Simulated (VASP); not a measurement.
Method: PBEsol GGA, VASP's PBE PAW potentials (set 64) (plane waves; VASP).

Input for VASP

File POSCAR:
```
Nb
1
   -1.6561570000     1.6689980000     1.6272970000
    1.6561570000    -1.6689980000     1.6272970000
    1.6561570000     1.6689980000    -1.6272970000
Nb
1
Direct
  0.0000000000   0.0000000000   0.0000000000
```

**KPOINTS**
```
Automatic mesh
0
Gamma
14 14 14
0 0 0
```

**INCAR**
```
! general
SYSTEM =Nb
PREC   =Accurate
ENCUT  =400   ! plane-wave cut-off (eV)
LREAL  =.FALSE.   ! projection in real space or not
LASPH  =.TRUE.   ! aspherical one-centre terms

! electronic loop
EDIFF  =1E-6   ! SCF stop (eV)
NELM   =100   ! most electronic steps
ALGO   =Normal
LMAXMIX=4

! smearing
ISMEAR =1
SIGMA  =0.1

! functional
GGA    =PS   ! PBEsol

! ions
ISIF   =2

! output
LWAVE  =.FALSE.
LCHARG =.FALSE.
```

POTCAR, in this order: Nb_sv (PBE.64 set). Program: vasp_std.

The resulting files:

**OSZICAR**
```
       N       E                     dE             d eps       ncg     rms          rms(c)
DAV:   1     0.933105969446E+02    0.93311E+02   -0.66028E+03  8640   0.107E+03
DAV:   2    -0.732299742443E+01   -0.10063E+03   -0.98311E+02  9430   0.382E+02
DAV:   3    -0.112499399397E+02   -0.39269E+01   -0.37381E+01 12490   0.630E+01
DAV:   4    -0.114328007611E+02   -0.18286E+00   -0.18149E+00 11586   0.126E+01
DAV:   5    -0.114412199838E+02   -0.84192E-02   -0.84160E-02 13204   0.205E+00    0.766E+00
DAV:   6    -0.109883880933E+02    0.45283E+00   -0.85588E-01 13188   0.116E+01    0.266E+00
DAV:   7    -0.109310548402E+02    0.57333E-01   -0.24887E-01 13336   0.603E+00    0.921E-01
DAV:   8    -0.109339259752E+02   -0.28711E-02   -0.10905E-02  9714   0.156E+00    0.688E-02
DAV:   9    -0.109339351826E+02   -0.92074E-05   -0.81047E-04 14622   0.317E-01    0.249E-02
DAV:  10    -0.109339432142E+02   -0.80316E-05   -0.15971E-05  9874   0.584E-02    0.102E-02
DAV:  11    -0.109339382423E+02    0.49720E-05   -0.30780E-06  9910   0.281E-02    0.291E-03
DAV:  12    -0.109339383188E+02   -0.76540E-07   -0.10471E-07  4974   0.481E-03
   1 F= -.10933938E+02 E0= -.10933760E+02  d E =-.535320E-03
```

### OUTCAR
```
------------------------ aborting loop because EDIFF is reached ----------------------------------------
  FORCE on cell =-STRESS in cart. coord.  units (eV):
  Direction    XX          YY          ZZ          XY          YZ          ZX
  --------------------------------------------------------------------------------------
  Total       -0.6630010     -0.7385519     -0.4151800      0.0000000      0.0000000      0.0000000
  in kB      -59.0392202    -65.7669108    -36.9711387      0.0000000      0.0000000      0.0000000
  external PRESSURE =     -53.9257566 kB  Pullay stress =       0.0000000 kB
  volume of cell :       17.99
      direct lattice vectors                 reciprocal lattice vectors
    -1.656157000  1.668998000  1.627297000     0.000000000  0.299580946  0.307257987
     1.656157000 -1.668998000  1.627297000     0.301903745  0.000000000  0.307257987
     1.656157000  1.668998000 -1.627297000     0.301903745  0.299580946  0.000000000
 POSITION                                       TOTAL-FORCE (eV/Angst)
 -----------------------------------------------------------------------------------
      0.00000      0.00000      0.00000         0.000000      0.000000      0.000000
 -----------------------------------------------------------------------------------
    total drift:                               -0.000000     -0.000000      0.000000
  FREE ENERGIE OF THE ION-ELECTRON SYSTEM (eV)
  ---------------------------------------------------
  free  energy   TOTEN  =       -10.9339383188 eV

  energy  without entropy=      -10.9334029984  energy(sigma->0) =      -10.93375988
```
(Selected blocks of OUTCAR.)

File OUTCAR:
```
 val. band max:       11.0681757737   @ k =  -0.0714   0.2143   0.0714

 cond. band min:      11.0704876436   @ k =   0.1429  -0.0714   0.0714


 Fermi energy:        11.0697414010

 k-point     1 :       0.0000    0.0000    0.0000
  band No.  band energies     occupation
      1     -43.2009      2.00000
      2     -18.5200      2.00000
      3     -18.5192      2.00000
      4     -18.5187      2.00000
      5       5.1078      2.00000
      6      11.2721     -0.01481
      7      11.4722     -0.00000
      8      11.5553     -0.00000
      9      14.1658      0.00000
     10      14.5105      0.00000

 k-point     2 :       0.0714    0.0000   -0.0000
  band No.  band energies     occupation
      1     -43.1888      2.00000
      2     -18.5926      2.00000
      3     -18.5425      2.00000
      4     -18.5200      2.00000
      5       5.3191      2.00000
      6      11.2356     -0.04081
      7      11.4363     -0.00000
      8      11.6622     -0.00000
      9      14.0755      0.00000
     10      14.4074      0.00000

 k-point     3 :       0.1429    0.0000    0.0000
  band No.  band energies     occupation
      1     -43.1547      2.00000
      2     -18.7951      2.00000
      3     -18.6048      2.00000
      4     -18.5226      2.00000
      5       5.9052      2.00000
      6      10.9266      2.06114
      7      11.2759     -0.01304
      8      12.2204     -0.00000
      9      13.8299      0.00000
     10      14.3535      0.00000

 k-point     4 :       0.2143    0.0000    0.0000
  band No.  band energies     occupation
      1     -43.1050      2.00000
      2     -19.0788      2.00000
      3     -18.6937      2.00000
      4     -18.5263      2.00000
      5       6.6946      2.00000
      6      10.4834      2.00000
      7      11.0184      1.75527
      8      13.1629      0.00000
      9      13.7844      0.00000
     10      14.4151      0.00000

 k-point     5 :       0.2857   -0.0000    0.0000
...
```

The crystal is bcc Nb with its cell strained to body-centred orthorhombic (Immm); its one atom stays on its lattice site. The cell was not relaxed at this level. The run is one of a series of settings (GGA = PS against the base run), some of them coarse on purpose.
